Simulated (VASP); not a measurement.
# SbAu2 (P4/mmm) in VASP: reference runs

Reference runs on SbAu2: the cell as given.

All numbers are computed with VASP 6.6.1; they aren't measurements. Logs are shortened: lines on timing, memory, paths and dates and some standing lists are left out, and cuts for length are marked.

## (1) The structure

Symmetry: P4/mmm, No. 123, tetragonal system. The conventional cell has a = 4.157 Å, b = 4.157 Å, c = 4.589 Å, α = 90.00°, β = 90.00°, γ = 90.00°. Sb (site symmetry 4/mmm) has 8 Au at 3.23 Å as nearest neighbours. Au (site symmetry 4mm) has 1 Au at 1.93 Å as nearest neighbours.

The cell was built by a generator and needn't be a form met in nature.

## (2) Single point, PBE

File INCAR:

```
SYSTEM = SbAu2
PREC     = Accurate       ! precision mode
ENCUT    = 520            ! plane-wave cutoff, eV
EDIFF    = 1E-7           ! SCF threshold, eV
ISMEAR   = -1             ! smearing method
SIGMA    = 0.05           ! smearing width, eV
LREAL    = .False.        ! projectors in reciprocal space
LASPH    = .True.         ! aspherical terms in the spheres
NELM     = 80             ! most SCF steps
ALGO     = Normal         ! electronic algorithm
ISIF     = 2              ! what is computed and relaxed
LWAVE    = .False.        ! write WAVECAR
LCHARG   = .False.        ! write CHGCAR
GGA      = PE             ! functional
NBANDS   = 20             ! bands
```

File KPOINTS:

```
Automatic mesh
0
Gamma
  7 7 6
  0 0 0
```

File POSCAR:

```
SbAu2
1.0
    4.1573040000      0.0000000000      0.0000000000
    0.0000000000      4.1573040000      0.0000000000
    0.0000000000      0.0000000000      4.5887393300
Sb Au
1 2
Direct
    0.0000000000      0.0000000000      0.5000000000
    0.5000000000      0.5000000000      0.2100691200
    0.5000000000      0.5000000000      0.7899308800
```

Potentials or basis: VASP PAW PBE potentials, release 64 (Sb, Au).

Launch:

```bash
$ cat potpaw_PBE.64/Sb/POTCAR potpaw_PBE.64/Au/POTCAR > POTCAR
$ mpirun -np 1 vasp_std > vasp.out
```

OUTCAR:

```text
SYSTEM = SbAu2
   PREC = Accurate
   ENCUT = 520
   EDIFF = 1E-7
   ISMEAR = -1
   LREAL = .False.
   LASPH = .True.
   NELM = 80
   ISIF = 2
   GGA = PE

 ion  position               nearest neighbor table
   1  0.000  0.000  0.500-   2 3.23   3 3.23   2 3.23   3 3.23   2 3.23   3 3.23   2 3.23   3 3.23

   2  0.500  0.500  0.210-   3 1.93   3 2.66   1 3.23   1 3.23   1 3.23   1 3.23
   3  0.500  0.500  0.790-   2 1.93   2 2.66   1 3.23   1 3.23   1 3.23   1 3.23

  LATTYP: Found a simple tetragonal cell.
 ALAT       =     4.1573040000
 C/A-ratio  =     1.1037776718

  Lattice vectors:

 A1 = (   4.1573040000,   0.0000000000,   0.0000000000)
 A2 = (   0.0000000000,   4.1573040000,   0.0000000000)
 A3 = (   0.0000000000,   0.0000000000,   4.5887393300)

Analysis of symmetry for initial positions (statically):
=====================================================================
 Subroutine PRICEL returns:
 Original cell was already a primitive cell.

 Routine SETGRP: Setting up the symmetry group for a
 simple tetragonal supercell.

 Subroutine GETGRP returns: Found 16 space group operations
 (whereof 16 operations were pure point group operations)
 out of a pool of 16 trial point group operations.

The static configuration has the point symmetry D_4h.

Analysis of symmetry for dynamics (positions and initial velocities):
=====================================================================
 Subroutine PRICEL returns:
 Original cell was already a primitive cell.

 Routine SETGRP: Setting up the symmetry group for a
 simple tetragonal supercell.

 Subroutine GETGRP returns: Found 16 space group operations
 (whereof 16 operations were pure point group operations)
 out of a pool of 16 trial point group operations.

The dynamic configuration has the point symmetry D_4h.

 Subroutine INISYM returns: Found 16 space group operations
 (whereof 16 operations are pure point group operations),
 and found     1 'primitive' translations

----------------------------------------------------------------------------------------

                                     Primitive cell

  volume of cell :      79.3080

  direct lattice vectors                    reciprocal lattice vectors
[... 85 lines left out ...]
   LSORBIT =      F    spin-orbit coupling
   LASPH  =      T    aspherical Exc in radial PAW
   ENCUT  =  520.0 eV  38.22 Ry    6.18 a.u.   7.73  7.73  8.53*2*pi/ulx,y,z
   NELM   =     80;   NELMIN=  2; NELMDL= -5     # of ELM steps
   EDIFF  = 0.1E-06   stopping-criterion for ELM
   LREAL  =      F    real-space projection
   EDIFFG = 0.1E-05   stopping-criterion for IOM
   NSW    =      0    number of steps for IOM
   IBRION =     -1    ionic relax: 0-MD 1-quasi-New 2-CG
   NFREE  =      0    steps in history (QN), initial steepest desc. (CG)
   ISIF   =      2    stress and relaxation
   ISYM   =      2    0-nonsym 1-usesym 2-fastsym
   POTIM  = 0.5000    time-step for ionic-motion
   TEBEG  =    0.0;   TEEND  =   0.0 temperature during run
   PSTRESS=    0.0 pullay stress
   NELECT =      27.0000    total number of electrons
   NUPDOWN=      -1.0000    fix difference up-down
   EMIN   =  10.00;   EMAX   =-10.00  energy-range for DOS
   EFERMI =   0.00;   METHOD = LEGACY
   ISMEAR =    -1;   SIGMA  =   0.05  broadening in eV -4-tet -1-fermi 0-gaus
   EFERMI_NEDOS =   21; number of points for ismear=-14 and -15
   IALGO  =     38    algorithm
   IMIX   =      4    mixing-type and parameters
     AMIX     =   0.40;   BMIX     =  1.00
     AMIX_MAG =   1.60;   BMIX_MAG =  1.00
  volume/ion in A,a.u.               =      26.44       178.40
  Fermi-wavevector in a.u.,A,eV,Ry     =   1.143116  2.160177 17.778937  1.306715
  Thomas-Fermi vector in A             =   2.279812
   LORBIT       =      0    0 simple, 1 ext, 2 COOP (PROOUT), +10 PAW based schemes
   GGA     = PE    functional components
   LHFCALC =     F    Hartree Fock is set to
   AEXX    =    0.0000 exact exchange contribution
   IVDW    =     0    specifies the selected vdW correction
   LEPSILON=     F    determine dielectric tensor
   LRPA    =     F    only Hartree local field effects (RPA)
 non-spin polarized calculation
  energy-cutoff  :      520.00
  volume of cell :       79.31
 maximum number of plane-waves:      2154
 NGX is ok and might be reduce to    32
   NGX = 15   NGY = 15   NGZ = 17

 number of electron      26.9999996 magnetization

 Free energy of the ion-electron system (eV)
  ---------------------------------------------------
  ext. energy  EPLUGINS =         0.00000000
  ---------------------------------------------------
  free energy    TOTEN  =        -3.30625099 eV

  energy without entropy =       -3.29151414  energy(sigma->0) =       -3.29888256

 E-fermi :   5.9004     XC(G=0): -10.0303

 val. band max:        5.8795484079   @ k =   0.2857   0.2857   0.1667
 cond. band min:       5.9144220140   @ k =   0.4286   0.4286   0.5000
 fundamental gap:      0.0348736061
 Fermi energy:         5.9004154620

 k-point     1 :       0.0000    0.0000    0.0000
  band No.  band energies     occupation
      1      -4.6188      2.00000
      2      -3.4869      2.00000
      3      -1.8362      2.00000
      4      -1.8362      2.00000
      5       0.7802      2.00000
      6       1.1952      2.00000
[... 541 lines left out ...]
     19      13.1036      0.00000
     20      14.7670      0.00000

 [... further k-points ...]

------------------------ aborting loop because EDIFF is reached ----------------------------------------

  FORCE on cell =-STRESS in cart. coord.  units (eV):
  Direction    XX          YY          ZZ          XY          YZ          ZX
  --------------------------------------------------------------------------------------
  -------------------------------------------------------------------------------------
  Total       -3.9876372     -3.9876372     53.7288640      0.0000000      0.0000000     -0.0000000
  in kB      -80.5581102    -80.5581102   1085.4286648      0.0000000      0.0000000     -0.0000000
  external PRESSURE =     308.1041482 kB  Pullay stress =       0.0000000 kB

 VOLUME and BASIS-vectors are now :
 -----------------------------------------------------------------------------
  energy-cutoff  :      520.00
  volume of cell :       79.31
      direct lattice vectors                 reciprocal lattice vectors
     4.157304000  0.000000000  0.000000000     0.240540504  0.000000000  0.000000000
     0.000000000  4.157304000  0.000000000     0.000000000  0.240540504  0.000000000
     0.000000000  0.000000000  4.588739330     0.000000000  0.000000000  0.217924778

 POSITION                                       TOTAL-FORCE (eV/Angst)
 -----------------------------------------------------------------------------------
      0.00000      0.00000      2.29437         0.000000      0.000000      0.000000
      2.07865      2.07865      0.96395         0.000000     -0.000000     26.669589
      2.07865      2.07865      3.62479         0.000000      0.000000    -26.669589
 -----------------------------------------------------------------------------------
    total drift:                                0.000000     -0.000000     -0.000000

  FREE ENERGIE OF THE ION-ELECTRON SYSTEM (eV)
  ---------------------------------------------------
  free  energy   TOTEN  =        -3.3062509883 eV

  energy  without entropy=       -3.2915141408  energy(sigma->0) =       -3.29888256
```

stdout:

```text
POSCAR found type information on POSCAR SbAu
 POSCAR found :  2 types and       3 ions
 scaLAPACK will be used
 LDA part: xc-table for (Slater+PW92), standard interpolation
 POSCAR, INCAR and KPOINTS ok, starting setup
 FFT: planning ... GRIDC
 FFT: planning ... GRID_SOFT
 FFT: planning ... GRID
 WAVECAR not read
 entering main loop
```

Wall time 40 s (1 thread of Intel Xeon Platinum 8488C (Sapphire Rapids), shared host); peak memory 0.22 GiB.

Results:

* Free energy: -3.3063 eV
* Pressure: 30.8 GPa
* Largest force: 26.670 eV/Å
* Band gap on the k mesh: none (metal or under the smearing width)

Forces on the atoms (eV/Å):
```
Sb    0.000   0.000   0.000
Au    0.000   0.000  26.670
Au    0.000   0.000 -26.670
```

Stress tensor (GPa, compression positive):
```
 -8.06   0.00   0.00
  0.00  -8.06   0.00
  0.00   0.00 108.54
```

Caveat: the pressure on the cell as given is tens of GPa; forces of over 1 eV/Å show positions far from the minimum, so gaps and moduli don't describe the material at rest. The run has no spin-orbit coupling, so splittings on Au, Sb are missing.
